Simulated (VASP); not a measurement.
Consider the following.

```
SrZn2Sb2
1.0
    4.51286     0.00000     0.00000
   -2.25643     3.90825     0.00000
    0.00000     0.00000     7.73990
Sr Zn Sb
1 2 2
Direct
  0.00000   0.00000   0.00000
  0.66667   0.33333   0.36615
  0.33333   0.66667   0.63385
  0.33333   0.66667   0.27203
  0.66667   0.33333   0.72797
```
Cell charge -0.5.

Calculation: PBE GGA, VASP's PBE PAW potentials (set 64) (plane waves; VASP). Numerical set-up: NELECT = 44.5, 400 eV cut-off, 7×7×4 Γ-centred mesh, Gaussian smearing of 0.050 eV, potentials Sr_sv Zn Sb.

The cell is charged, with a uniform compensating background.

### Question
Estimate the energy per atom (σ→0), pressure, largest force.

### Answer

```yaml
energy per atom (σ→0): -2.424 eV/atom
pressure: 5.79 GPa
largest_force: 0.00296 Ry/bohr
```

Only differences to runs with the same potentials and settings are physical.

The structure comes from a computed database's SrZn2Sb2 entry (P-3m1); how it stands against other phases isn't given here. The cell was not relaxed at this level. The run is one of a series of settings (ISMEAR = 0, NELECT = 44.5, SIGMA = 0.05 against the base run), some of them coarse on purpose.
